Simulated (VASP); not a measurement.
Here is the system:

```yaml
crystal:
  lattice:
    - [0.00000, 2.75076, 2.75076]
    - [2.75076, 0.00000, 2.75076]
    - [2.75076, 2.75076, 0.00000]
  atoms:
    - { symbol: Na, position: [0.00000, 0.00000, 0.00000] }
    - { symbol: Cl, position: [0.50000, 0.50000, 0.50000] }
```

Computed with PBE GGA, VASP's PBE PAW potentials (set 64) (plane waves; VASP). Numerical set-up: 300 eV cut-off, 8×8×8 Γ-centred mesh, Fermi-Dirac smearing of 0.020 eV, potentials Na_pv Cl.

Problem. Give the electronic dielectric tensor ε∞ (DFPT, local fields included).

Solution. 
```
2.57  0.00  0.00
0.00  2.57  0.00
0.00  0.00  2.57
```

Problem. Give the Born effective charges.

Solution. 
```json
[
 {"atom": "Na1", "Z*xx": "1.07", "Z*yy": "1.07", "Z*zz": "1.07", "mean": "1.07"},
 {"atom": "Cl2", "Z*xx": "-1.07", "Z*yy": "-1.07", "Z*zz": "-1.07", "mean": "-1.07"}
]
```

Problem. And the static tensor with the ions free?

Solution. 
```
5.11  0.00  0.00
0.00  5.11  0.00
0.00  0.00  5.11
```

Problem. Which frequencies do the optical Γ-point modes have (no LO-TO splitting)?

Solution. 195 (×3) cm⁻¹.

The structure comes from a computed database's NaCl entry; how it stands against other phases isn't given here. The cell was not relaxed at this level and is compressed: its cubic lattice constant of 5.50 Å is well below that of rock salt at zero pressure. This raises the optical frequency and lowers the static dielectric constant against those of the uncompressed crystal. The run is one of a series of settings (EDIFF = 1E-8, IBRION = 8, LEPSILON = .TRUE., NSW = 1 against the base run), some of them coarse on purpose.
